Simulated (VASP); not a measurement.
# BaSiNiO6 (a cell with a defect) in VASP: density of states with BLYP

Aim: the density of states of BaSiNiO6 (a cell with a defect) with BLYP.

Everything below comes from runs of VASP 6.6.1. Logs are shortened: lines on timing, memory, paths and dates and some standing lists are left out, and cuts for length are marked.

## 1. Starting point

The cell holds a defect, 9 atoms: a = 5.635 Å, b = 5.620 Å, c = 5.709 Å, α = 59.39°, β = 57.22°, γ = 59.24°.

The cell was built by a generator and needn't be a form met in nature.

## 2. Density of states, BLYP

File POSCAR:

```
BaSiNiO6
1.0
    0.1176760000      4.0599290000      3.9061410000
    3.9825200000      0.0591870000      3.9646300000
    3.9677010000      4.1035990000      0.0740060000
O Si Ba Ni
6 1 1 1
Direct
    0.7688080000      0.2384330000      0.2297440000
    0.2308040000      0.7684830000      0.2351140000
    0.2308170000      0.7742170000      0.7623250000
    0.7767450000      0.2194550000      0.7683940000
    0.2293440000      0.2307650000      0.7702220000
    0.7671390000      0.7687150000      0.2285420000
    0.9938800000      0.0032840000      0.0007330000
    0.7484810000      0.7472610000      0.7537790000
    0.4989320000      0.5026380000      0.4952840000
```

File INCAR.step1:

```
AGGAC = 1.0 ; AGGAX = 1.0
ALDAC = 0.0 ; ALDAX = 1.0
ALGO = Fast ; EDIFF = 1E-6
ENCUT = 520 ; GGA = B5
ISIF = 2 ; ISMEAR = -1
LASPH = T ; LCHARG = T
LMAXMIX = 4 ; LREAL = F
LWAVE = F ; NBANDS = 40
NELECT = 61.0 ; NELM = 100
PREC = Accurate ; SIGMA = 0.1
```

File KPOINTS.step1:

```
Automatic mesh
0
Gamma
  4 4 4
  0 0.5 0.5
```

File INCAR.step2:

```
AGGAC = 1.0 ; AGGAX = 1.0
ALDAC = 0.0 ; ALDAX = 1.0
ALGO = Fast ; EDIFF = 1E-6
ENCUT = 520 ; GGA = B5
ICHARG = 11 ; ISIF = 2
ISMEAR = -5 ; LASPH = T
LCHARG = F ; LMAXMIX = 4
LORBIT = 11 ; LREAL = F
LWAVE = F ; NBANDS = 40
NEDOS = 1001 ; NELECT = 61.0
NELM = 100 ; PREC = Accurate
SIGMA = 0.1
```

File KPOINTS.step2:

```
k-points
0
Gamma
  6 6 6
```

Potentials or basis: VASP PAW PBE potentials, release 64 (O, Si, Ba_sv, Ni).

Started as:

```console
$ cat potpaw_PBE.64/O/POTCAR potpaw_PBE.64/Si/POTCAR potpaw_PBE.64/Ba_sv/POTCAR potpaw_PBE.64/Ni/POTCAR > POTCAR
$ cp INCAR.step1 INCAR
$ cp KPOINTS.step1 KPOINTS
$ mpirun -np 1 vasp_std > vasp.out
$ cp INCAR.step2 INCAR
$ cp KPOINTS.step2 KPOINTS
$ mpirun -np 1 vasp_std > vasp.out
```

OUTCAR:

```text
EDIFF = 1E-6
   ENCUT = 520
   GGA = B5
   ICHARG = 11
   ISIF = 2
   ISMEAR = -5
   LASPH = T
   LORBIT = 11
   LREAL = F
   NELECT = 61.0
   NELM = 100
   PREC = Accurate

 ion  position               nearest neighbor table
   1  0.769  0.238  0.230-   7 1.82   9 2.07   8 2.77   8 2.85
   2  0.231  0.768  0.235-   7 1.91   9 2.14   8 2.72   8 2.73
   3  0.231  0.774  0.762-   7 1.83   9 2.11   8 2.82   8 2.83
   4  0.777  0.219  0.768-   7 1.82   9 2.23   8 2.78   8 2.85
   5  0.229  0.231  0.770-   7 1.80   9 2.11   8 2.78   8 2.79
   6  0.767  0.769  0.229-   7 1.80   9 2.08   8 2.83   8 2.88
   7  0.994  0.003  0.001-   6 1.80   5 1.80   1 1.82   4 1.82   3 1.83   2 1.91   8 3.38   8 3.40
                             8 3.43   8 3.49
   8  0.748  0.747  0.754-   2 2.72   2 2.73   1 2.77   5 2.78   4 2.78   5 2.79   3 2.82   3 2.83
                             6 2.83   4 2.85   1 2.85   6 2.88   9 3.36   9 3.37   7 3.38   7 3.40
   9  0.499  0.503  0.495-   1 2.07   6 2.08   3 2.11   5 2.11   2 2.14   4 2.23   8 3.36   8 3.37
                             8 3.45   8 3.51

  LATTYP: Found a triclinic cell.
 ALAT       =     5.5629467603
 B/A-ratio  =     1.0102217080
 C/A-ratio  =     0.9765144135
 COS(alpha) =     0.0046641327
 COS(beta)  =     0.4791891385
 COS(gamma) =     0.4921811975

  Lattice vectors:

 A1 = (  -3.8648440000,   4.0007420000,  -0.0584890000)
 A2 = (  -3.9825200000,  -0.0591870000,  -3.9646300000)
 A3 = (  -3.8500250000,  -0.0436700000,   3.8321350000)

Analysis of symmetry for initial positions (statically):
=====================================================================
 Subroutine PRICEL returns:
 Original cell was already a primitive cell.

 Routine SETGRP: Setting up the symmetry group for a
 triclinic supercell.

 Subroutine GETGRP returns: Found  1 space group operations
 (whereof  1 operations were pure point group operations)
 out of a pool of  2 trial point group operations.

The static configuration has the point symmetry C_1 .

Analysis of symmetry for dynamics (positions and initial velocities):
=====================================================================
 Subroutine PRICEL returns:
 Original cell was already a primitive cell.

 Routine SETGRP: Setting up the symmetry group for a
 triclinic supercell.

 Subroutine GETGRP returns: Found  1 space group operations
[... 139 lines left out ...]
     AMIX_MAG =   1.60;   BMIX_MAG =  1.00
  volume/ion in A,a.u.               =      13.74        92.73
  Fermi-wavevector in a.u.,A,eV,Ry     =   1.293479  2.444320 22.763732  1.673087
  Thomas-Fermi vector in A             =   2.425122
   LORBIT       =     11    0 simple, 1 ext, 2 COOP (PROOUT), +10 PAW based schemes
   GGA     = B5    functional components
   LHFCALC =     F    Hartree Fock is set to
   AEXX    =    0.0000 exact exchange contribution
   IVDW    =     0    specifies the selected vdW correction
   LEPSILON=     F    determine dielectric tensor
   LRPA    =     F    only Hartree local field effects (RPA)
 non-spin polarized calculation
 RMM-DIIS sequential band-by-band and
 Fermi weights with tetrahedron method with Bloechl corrections
  energy-cutoff  :      520.00
  volume of cell :      123.67
 maximum number of plane-waves:      3347
 NGX is ok and might be reduce to    42

 number of electron      60.9999999 magnetization

 Free energy of the ion-electron system (eV)
  ---------------------------------------------------
  ext. energy  EPLUGINS =         0.00000000
  ---------------------------------------------------
  free energy    TOTEN  =       -48.55092827 eV

  energy without entropy =      -48.55092827  energy(sigma->0) =      -48.55092827

 E-fermi :   1.8911     XC(G=0):  -9.5532

 val. band max:        1.9089213871   @ k =   0.5000   0.5000   0.0000
 cond. band min:       1.8727041374   @ k =  -0.3333   0.0000   0.3333
 fundamental gap:     -0.0362172496
 Fermi energy:         1.8910920743

 k-point     1 :       0.0000    0.0000    0.0000
  band No.  band energies     occupation
      1     -22.9061      2.00000
      2     -16.3928      2.00000
      3     -15.0538      2.00000
      4     -14.8822      2.00000
      5     -14.6478      2.00000
      6     -14.2479      2.00000
[... 1021 lines left out ...]
     39      11.1628      0.00000
     40      11.4260      0.00000

 [... further k-points ...]

------------------------ aborting loop because EDIFF is reached ----------------------------------------

  FORCE on cell =-STRESS in cart. coord.  units (eV):
  Direction    XX          YY          ZZ          XY          YZ          ZX
  --------------------------------------------------------------------------------------
  -------------------------------------------------------------------------------------
  Total        1.8408109      1.1277661      3.0273024     -1.5814778     -0.3295834     -2.0263778
  in kB       23.8475214     14.6100969     39.2184007    -20.4878878     -4.2697199    -26.2515225
  external PRESSURE =      25.8920063 kB  Pullay stress =       0.0000000 kB

 VOLUME and BASIS-vectors are now :
 -----------------------------------------------------------------------------
  energy-cutoff  :      520.00
  volume of cell :      123.67
      direct lattice vectors                 reciprocal lattice vectors
     0.117676000  4.059929000  3.906141000    -0.131514650  0.124810419  0.130244832
     3.982520000  0.059187000  3.964630000     0.127179894 -0.125246687  0.126346344
     3.967701000  4.103599000  0.074006000     0.128280747  0.122012784 -0.130681100

 POSITION                                       TOTAL-FORCE (eV/Angst)
 -----------------------------------------------------------------------------------
      1.95159      4.07820      3.96537         0.273722      0.018802     -0.176602
      4.02052      1.94735      3.96570        -0.109250     -0.093006     -0.076320
      6.13517      4.11120      4.02750        -0.513143      0.248148      0.030750
      4.01415      6.31970      3.96100         0.260604     -0.195812      0.072617
      4.00203      4.10546      1.86775        -0.062085      0.074577      0.580311
      4.05848      4.09787      6.06114         0.128698      0.182606     -0.413200
      0.13294      4.03828      3.89531        -0.065367     -0.208617     -0.163050
      6.05483      6.17621      5.94207        -0.051684     -0.105824      0.149102
      4.02562      4.08783      3.97833         0.138504      0.079126     -0.003609
 -----------------------------------------------------------------------------------
    total drift:                                0.005152     -0.002621     -0.009667

  FREE ENERGIE OF THE ION-ELECTRON SYSTEM (eV)
  ---------------------------------------------------
  free  energy   TOTEN  =       -48.5509282737 eV

  energy  without entropy=      -48.5509282737  energy(sigma->0) =      -48.55092827

 total charge

# of ion       s       p       d       tot
------------------------------------------
    1        1.563   3.417   0.000   4.981
    2        1.566   3.386   0.000   4.952
    3        1.566   3.390   0.000   4.956
    4        1.567   3.395   0.000   4.962
    5        1.565   3.394   0.000   4.959
    6        1.564   3.406   0.000   4.970
    7        0.592   0.773   0.000   1.365
    8        2.018   5.672   0.335   8.026
    9        0.298   0.356   8.137   8.791
--------------------------------------------------
tot         12.300  27.190   8.473  47.962
```

It took 15 min on 1 thread of Intel Xeon 6975P-C (Granite Rapids), shared host; peak memory 0.6 GiB.

Results:

- Valence electrons inside the program's atomic spheres: O 4.98, 4.95, 4.96, 4.97; Si 1.36; Ba 8.03; Ni 8.79

States per cell in windows of 0.5 eV (zero at the Fermi level; states under -8 eV left out):
```
from (eV)  total  Ni9_d  O3_p  O4_p  O2_p  O6_p  O5_p
     -8.0   0.03   0.00  0.00  0.00  0.00  0.00  0.00
     -7.5   0.45   0.01  0.03  0.02  0.02  0.03  0.03
     -7.0   1.51   0.07  0.10  0.08  0.08  0.11  0.11
     -6.5   0.00   0.00  0.00  0.00  0.00  0.00  0.00
     -6.0   0.03   0.00  0.00  0.00  0.00  0.00  0.00
     -5.5   1.54   0.06  0.15  0.07  0.07  0.16  0.15
     -5.0   2.39   0.25  0.23  0.11  0.10  0.26  0.25
     -4.5   2.07   0.17  0.12  0.27  0.28  0.12  0.11
     -4.0   0.38   0.06  0.04  0.02  0.01  0.04  0.04
     -3.5   4.13   0.81  0.36  0.27  0.27  0.35  0.37
     -3.0   5.04   1.00  0.39  0.40  0.39  0.40  0.39
     -2.5   3.51   1.01  0.27  0.26  0.22  0.25  0.25
     -2.0   2.74   0.87  0.20  0.21  0.18  0.18  0.20
     -1.5   5.54   1.09  0.48  0.47  0.50  0.49  0.49
     -1.0   6.49   1.59  0.51  0.63  0.69  0.50  0.53
     -0.5   5.53   1.19  0.52  0.60  0.59  0.52  0.46
      0.0   4.83   1.55  0.43  0.42  0.41  0.40  0.42
      0.5   0.23   0.12  0.02  0.00  0.00  0.02  0.02
      1.0   0.00   0.00  0.00  0.00  0.00  0.00  0.00
      1.5   0.00   0.00  0.00  0.00  0.00  0.00  0.00
      2.0   0.00   0.00  0.00  0.00  0.00  0.00  0.00
      2.5   0.00   0.00  0.00  0.00  0.00  0.00  0.00
      3.0   0.00   0.00  0.00  0.00  0.00  0.00  0.00
      3.5   0.00   0.00  0.00  0.00  0.00  0.00  0.00
      4.0   0.00   0.00  0.00  0.00  0.00  0.00  0.00
      4.5   0.01   0.00  0.00  0.00  0.00  0.00  0.00
      5.0   0.10   0.00  0.00  0.00  0.00  0.00  0.00
      5.5   0.18   0.00  0.00  0.00  0.00  0.00  0.00
      6.0   0.29   0.00  0.01  0.01  0.01  0.01  0.01
      6.5   0.56   0.00  0.01  0.01  0.01  0.01  0.01
      7.0   1.23   0.01  0.03  0.03  0.02  0.03  0.03
      7.5   3.29   0.01  0.05  0.05  0.06  0.05  0.04
```

Caveat: the cell carries a net charge on a neutralising background, which shifts energy and pressure; the cell is charged against a uniform background, so pressure and absolute levels hang on convention; the PAW data sets were made with another functional, which shifts forces and pressure a little; an odd number of electrons without spin polarisation forces a metal; a magnetic or distorted state may lie lower; the run has no spin polarisation; semilocal functionals often make such compounds metallic where correlation or magnetic order opens a gap, which also shifts bond lengths; tetrahedron occupations give inexact forces and stress in metals. The run has no spin-orbit coupling, so splittings on Ba are missing.
